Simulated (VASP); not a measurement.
# LaSb (P1) in VASP: a series of runs

The runs below take LaSb through single point, with r2SCAN.

Program: VASP 6.6.1. These are calculated values, not measurements. Logs are shortened: lines on timing, memory, paths and dates and some standing lists are left out, and cuts for length are marked.

### 1 The cell of the first run

The typed cell holds 2 atoms: a = 5.143 Å, b = 5.143 Å, c = 5.143 Å, α = 60.00°, β = 60.00°, γ = 60.00°.

### 2 Single point, r2SCAN

Contents of POSCAR:

```
LaSb
1.0
    0.0000000000      3.6369725289      3.6369725289
    3.6369725289      0.0000000000      3.6369725289
    3.6369725289      3.6369725289      0.0000000000
La Sb
1 1
Direct
   -0.0016642963      0.0120823019      0.0021960573
    0.2518986582      0.2362163841      0.2474947206
```

Contents of INCAR.step1:

```
PREC = Accurate
ENCUT = 520
ISMEAR = -1
SIGMA = 0.069
LREAL = False
LASPH = True
NELM = 80
NBANDS = 15
GGA = PE
ALGO = Normal
EDIFF = 1E-4
LWAVE = True
LCHARG = False
```

Contents of INCAR.step2:

```
PREC = Accurate
ENCUT = 520
EDIFF = 1E-7
ISMEAR = -1
SIGMA = 0.069
LREAL = False
LASPH = True
NELM = 80
ALGO = Normal
ISIF = 2
LWAVE = False
LCHARG = False
METAGGA = R2SCAN
LMIXTAU = True
NBANDS = 15
ISTART = 1
```

Contents of KPOINTS:

```
regular mesh
0
Gamma
  4 4 4
```

Potentials or basis: VASP PAW PBE potentials, release 64 (La, Sb).

Command:

```console
> cat potpaw_PBE.64/La/POTCAR potpaw_PBE.64/Sb/POTCAR > POTCAR
> cp INCAR.step1 INCAR
> mpirun -np 1 vasp_std > vasp.out
> cp INCAR.step2 INCAR
> mpirun -np 1 vasp_std > vasp.out
```

OUTCAR:

```text
PREC = Accurate
   ENCUT = 520
   EDIFF = 1E-7
   ISMEAR = -1
   LREAL = False
   LASPH = True
   NELM = 80
   ISIF = 2
   METAGGA = R2SCAN
   ISTART = 1

 ion  position               nearest neighbor table
   1  0.998  0.012  0.002-   2 3.04   2 3.14   2 3.17   2 3.26
   2  0.252  0.236  0.247-   1 3.04   1 3.14   1 3.17   1 3.26

  LATTYP: Found a face centered cubic cell.
 ALAT       =     7.2739450578

  Lattice vectors:

 A1 = (   0.0000000000,   3.6369725289,   3.6369725289)
 A2 = (   3.6369725289,   0.0000000000,   3.6369725289)
 A3 = (   3.6369725289,   3.6369725289,   0.0000000000)

Analysis of symmetry for initial positions (statically):
=====================================================================
 Subroutine PRICEL returns:
 Original cell was already a primitive cell.

 Routine SETGRP: Setting up the symmetry group for a
 face centered cubic supercell.

 Subroutine GETGRP returns: Found  1 space group operations
 (whereof  1 operations were pure point group operations)
 out of a pool of 48 trial point group operations.

The static configuration has the point symmetry C_1 .

Analysis of symmetry for dynamics (positions and initial velocities):
=====================================================================
 Subroutine PRICEL returns:
 Original cell was already a primitive cell.

 Routine SETGRP: Setting up the symmetry group for a
 face centered cubic supercell.

 Subroutine GETGRP returns: Found  1 space group operations
 (whereof  1 operations were pure point group operations)
 out of a pool of 48 trial point group operations.

The dynamic configuration has the point symmetry C_1 .

 Subroutine INISYM returns: Found  1 space group operations
 (whereof  1 operations are pure point group operations),
 and found     1 'primitive' translations

----------------------------------------------------------------------------------------

                                     Primitive cell

  volume of cell :      96.2166

  direct lattice vectors                    reciprocal lattice vectors
     0.000000000  3.636972529  3.636972529    -0.137476980  0.137476980  0.137476980
     3.636972529  0.000000000  3.636972529     0.137476980 -0.137476980  0.137476980
     3.636972529  3.636972529  0.000000000     0.137476980  0.137476980 -0.137476980

  length of vectors
     5.143455876  5.143455876  5.143455876     0.238117114  0.238117114  0.238117114

  position of ions in fractional coordinates (direct lattice)
     0.998335704  0.012082302  0.002196057
     0.251898658  0.236216384  0.247494721

  ion indices of the primitive-cell ions
   primitive index   ion index
                 1           1
                 2           2

----------------------------------------------------------------------------------------

 KPOINTS: regular mesh

Automatic generation of k-mesh.
 Grid dimensions read from file:
 generate k-points for:    4    4    4

 Generating k-lattice:

  Cartesian coordinates                     Fractional coordinates (reciprocal lattice)
    -0.034369245  0.034369245  0.034369245     0.250000000  0.000000000  0.000000000
     0.034369245 -0.034369245  0.034369245     0.000000000  0.250000000  0.000000000
     0.034369245  0.034369245 -0.034369245     0.000000000  0.000000000  0.250000000

  Length of vectors
     0.059529279  0.059529279  0.059529279

  Shift w.r.t. Gamma in fractional coordinates (k-lattice)
     0.000000000  0.000000000  0.000000000

 Subroutine IBZKPT returns following result:
 ===========================================

 Found     36 irreducible k-points:

 Following reciprocal coordinates:
            Coordinates               Weight
  0.000000  0.000000  0.000000      1.000000
  0.250000  0.000000  0.000000      2.000000
  0.000000  0.250000  0.000000      2.000000
  0.000000  0.000000  0.250000      2.000000
  0.250000  0.250000  0.250000      2.000000
  0.500000  0.000000  0.000000      1.000000
[... 16 lines left out ...]
  0.250000  0.500000  0.500000      2.000000
  0.500000  0.000000  0.250000      2.000000
 [... further k-points ...]
   k-points           NKPTS =     36   k-points in BZ     NKDIM =     36   number of bands    NBANDS=     15
   number of dos      NEDOS =    301   number of ions     NIONS =      2
   total plane-waves  NPLWV =  64000
   dimension x,y,z NGX =    40 NGY =   40 NGZ =   40
   dimension x,y,z NGXF=    80 NGYF=   80 NGZF=   80
   ions per type =               1   1
   NGX,Y,Z   is equivalent  to a cutoff of  12.93, 12.93, 12.93 a.u.
   NGXF,Y,Z  is equivalent  to a cutoff of  25.86, 25.86, 25.86 a.u.
 SYSTEM =  unknown system
   PREC   = accura    normal or accurate (medium, high low for compatibility)
   ISTART =      1    job   : 0-new  1-cont  2-samecut
   ICHARG =      0    charge: 1-file 2-atom 10-const
   ISPIN  =      1    spin polarized calculation?
   LNONCOLLINEAR =      F non collinear calculations
   LSORBIT =      F    spin-orbit coupling
   LASPH  =      T    aspherical Exc in radial PAW
   ENCUT  =  520.0 eV  38.22 Ry    6.18 a.u.   9.56  9.56  9.56*2*pi/ulx,y,z
   NELM   =     80;   NELMIN=  2; NELMDL=  0     # of ELM steps
   EDIFF  = 0.1E-06   stopping-criterion for ELM
   LREAL  =      F    real-space projection
   EDIFFG = 0.1E-05   stopping-criterion for IOM
   NSW    =      0    number of steps for IOM
   IBRION =     -1    ionic relax: 0-MD 1-quasi-New 2-CG
   NFREE  =      0    steps in history (QN), initial steepest desc. (CG)
   ISIF   =      2    stress and relaxation
   ISYM   =      2    0-nonsym 1-usesym 2-fastsym
   POTIM  = 0.5000    time-step for ionic-motion
   TEBEG  =    0.0;   TEEND  =   0.0 temperature during run
   PSTRESS=    0.0 pullay stress
   NELECT =      16.0000    total number of electrons
   NUPDOWN=      -1.0000    fix difference up-down
   EMIN   =  10.00;   EMAX   =-10.00  energy-range for DOS
   EFERMI =   0.00;   METHOD = LEGACY
   ISMEAR =    -1;   SIGMA  =   0.07  broadening in eV -4-tet -1-fermi 0-gaus
   EFERMI_NEDOS =   21; number of points for ismear=-14 and -15
   IALGO  =     38    algorithm
   IMIX   =      4    mixing-type and parameters
     AMIX     =   0.40;   BMIX     =  1.00
     AMIX_MAG =   1.60;   BMIX_MAG =  1.00
  volume/ion in A,a.u.               =      48.11       324.65
  Fermi-wavevector in a.u.,A,eV,Ry     =   0.900253  1.701232 11.026928  0.810456
  Thomas-Fermi vector in A             =   2.023188
   LORBIT       =      0    0 simple, 1 ext, 2 COOP (PROOUT), +10 PAW based schemes
   METAGGA = R2SCAN    functional components
   LHFCALC =     F    Hartree Fock is set to
   AEXX    =    0.0000 exact exchange contribution
   IVDW    =     0    specifies the selected vdW correction
   LEPSILON=     F    determine dielectric tensor
   LRPA    =     F    only Hartree local field effects (RPA)
 non-spin polarized calculation
  energy-cutoff  :      520.00
  volume of cell :       96.22
 maximum number of plane-waves:      2637
 NGX is ok and might be reduce to    40
   NGX = 19   NGY = 19   NGZ = 19

 number of electron      16.0000000 magnetization

 Free energy of the ion-electron system (eV)
  ---------------------------------------------------
  ext. energy  EPLUGINS =         0.00000000
  ---------------------------------------------------
  free energy    TOTEN  =       -57.33735158 eV

  energy without entropy =      -57.33734463  energy(sigma->0) =      -57.33734811

 E-fermi :   3.9554     XC(G=0):  -8.1291

 val. band max:        3.1996515124   @ k =   0.0000   0.5000   0.5000
 cond. band min:       4.7056987819   @ k =   0.5000   0.2500  -0.2500
 fundamental gap:      1.5060472695
 Fermi energy:         3.9554194450

 k-point     1 :       0.0000    0.0000    0.0000
  band No.  band energies     occupation
      1     -30.4290      2.00000
      2     -13.6619      2.00000
      3     -13.6492      2.00000
      4     -13.6484      2.00000
      5      -4.8672      2.00000
      6       2.1750      2.00000
      7       2.2224      2.00000
      8       2.3107      2.00000
      9       5.2208      0.00000
     10       5.8519      0.00000
     11       5.8536      0.00000
     12       5.8565      0.00000
     13       5.9369      0.00000
     14       5.9456      0.00000
     15       5.9548      0.00000

 k-point     2 :       0.2500    0.0000    0.0000
  band No.  band energies     occupation
      1     -30.4264      2.00000
      2     -13.7199      2.00000
      3     -13.6675      2.00000
      4     -13.6563      2.00000
      5      -4.6303      2.00000
      6       1.9343      2.00000
      7       2.4198      2.00000
      8       2.4319      2.00000
      9       5.5795      0.00000
     10       5.6858      0.00000
     11       5.7139      0.00000
     12       5.8337      0.00000
     13       5.9155      0.00000
     14       5.9223      0.00000
     15       5.9540      0.00000

 k-point     3 :       0.0000    0.2500    0.0000
  band No.  band energies     occupation
      1     -30.4266      2.00000
      2     -13.7098      2.00000
      3     -13.6686      2.00000
      4     -13.6557      2.00000
      5      -4.6610      2.00000
      6       1.9838      2.00000
      7       2.3370      2.00000
      8       2.3517      2.00000
      9       5.6119      0.00000
     10       5.7026      0.00000
     11       5.7229      0.00000
     12       5.8346      0.00000
     13       5.9153      0.00000
     14       5.9189      0.00000
     15       5.9602      0.00000

 k-point     4 :       0.0000    0.0000    0.2500
  band No.  band energies     occupation
      1     -30.4264      2.00000
      2     -13.7157      2.00000
      3     -13.6687      2.00000
      4     -13.6566      2.00000
      5      -4.6392      2.00000
      6       1.9448      2.00000
      7       2.3986      2.00000
      8       2.4112      2.00000
      9       5.5875      0.00000
     10       5.6858      0.00000
     11       5.7216      0.00000
     12       5.8343      0.00000
     13       5.9153      0.00000
     14       5.9221      0.00000
     15       5.9554      0.00000
[... 307 lines left out ...]
 k-point    22 :      -0.2500    0.2500   -0.2500
  band No.  band energies     occupation
      1     -30.4231      2.00000
      2     -13.7628      2.00000
      3     -13.7047      2.00000
      4     -13.6761      2.00000
      5      -4.3478      2.00000
      6       1.8297      2.00000
      7       2.5853      2.00000
      8       2.7531      2.00000
      9       5.1435      0.00000
     10       5.7621      0.00000
     11       5.7869      0.00000
     12       5.8453      0.00000
     13       5.8959      0.00000
     14       5.9432      0.00000
     15       5.9918      0.00000

 k-point    23 :       0.2500    0.5000    0.5000
  band No.  band energies     occupation
      1     -30.4227      2.00000
      2     -13.7870      2.00000
      3     -13.6946      2.00000
      4     -13.6771      2.00000
      5      -4.2989      2.00000
      6       1.8793      2.00000
      7       2.6723      2.00000
      8       2.9071      2.00000
      9       4.9740      0.00000
     10       5.6581      0.00000
     11       5.7787      0.00000
     12       5.8478      0.00000
     13       5.8954      0.00000
     14       5.9411      0.00000
     15       5.9888      0.00000

 k-point    24 :       0.5000    0.0000    0.2500
  band No.  band energies     occupation
      1     -30.4229      2.00000
      2     -13.7779      2.00000
      3     -13.6939      2.00000
      4     -13.6809      2.00000
      5      -4.3173      2.00000
      6       1.8465      2.00000
      7       2.6215      2.00000
      8       2.8720      2.00000
      9       5.0456      0.00000
     10       5.6922      0.00000
     11       5.7768      0.00000
     12       5.8493      0.00000
     13       5.8938      0.00000
     14       5.9429      0.00000
     15       5.9880      0.00000

 [... further k-points ...]
[... 5 lines left out ...]
  --------------------------------------------------------------------------------------
  -------------------------------------------------------------------------------------
  Total        0.0545637      0.1683351      0.1074507      0.6057310      0.8245361      0.1261481
  in kB        0.9085828      2.8030785      1.7892452     10.0864961     13.7299893      2.1005903
  external PRESSURE =       1.8336355 kB  Pullay stress =       0.0000000 kB

 VOLUME and BASIS-vectors are now :
 -----------------------------------------------------------------------------
  energy-cutoff  :      520.00
  volume of cell :       96.22
      direct lattice vectors                 reciprocal lattice vectors
     0.000000000  3.636972529  3.636972529    -0.137476980  0.137476980  0.137476980
     3.636972529  0.000000000  3.636972529     0.137476980 -0.137476980  0.137476980
     3.636972529  3.636972529  0.000000000     0.137476980  0.137476980 -0.137476980

 POSITION                                       TOTAL-FORCE (eV/Angst)
 -----------------------------------------------------------------------------------
      0.05193      3.63891      3.67486        -0.508473     -0.123528     -0.375827
      1.75924      1.81628      1.77526         0.508473      0.123528      0.375827
 -----------------------------------------------------------------------------------
    total drift:                               -0.001319      0.000152      0.002057

  FREE ENERGIE OF THE ION-ELECTRON SYSTEM (eV)
  ---------------------------------------------------
  free  energy   TOTEN  =       -57.3373515843 eV

  energy  without entropy=      -57.3373446307  energy(sigma->0) =      -57.33734811
```

It took 3.7 min on 1 thread of Intel Xeon 6975P-C (Granite Rapids), shared host; peak memory 0.31 GiB.

What came out:

* Free energy: -57.3374 eV
* Pressure: 0.2 GPa
* Largest force: 0.644 eV/Å
* Band gap on the k mesh: 1.51 eV (least direct gap 1.53 eV)

Forces on the atoms (eV/Å):
```
La  -0.508 -0.124 -0.376
Sb   0.508  0.124  0.376
```

Levels at points of the mesh, in eV from the valence-band top:
| k point | band 6 | band 7 | band 8 | band 9 | band 10 | band 11 |
| --- | --- | --- | --- | --- | --- | --- |
| (0.00, 0.00, 0.00) | -1.02 | -0.98 | -0.89 | 2.02 | 2.65 | 2.65 |
| (0.50, 0.00, 0.00) | -1.24 | -0.68 | -0.56 | 2.41 | 2.52 | 2.54 |
| (0.00, 0.50, 0.00) | -1.23 | -0.78 | -0.70 | 2.47 | 2.54 | 2.57 |
| (0.00, 0.00, 0.50) | -1.24 | -0.71 | -0.59 | 2.43 | 2.52 | 2.55 |
| (0.50, 0.50, 0.50) | -1.22 | -0.56 | -0.49 | 2.32 | 2.53 | 2.53 |
| (0.50, 0.50, 0.00) | -1.70 | -0.09 | -0.02 | 1.58 | 2.50 | 2.61 |
| (0.00, 0.50, 0.50) | -1.70 | -0.10 | 0.00 | 1.57 | 2.50 | 2.61 |
| (0.50, 0.00, 0.50) | -1.70 | -0.08 | -0.04 | 1.59 | 2.49 | 2.61 |

Caveat: the structure was generated, so it needn't be the stable form of LaSb; the PAW data sets were made with another functional, which shifts forces and pressure a little; spin-orbit coupling is left out, which moves the levels of the heavy elements.

(Part 1 of 2 ends here.)
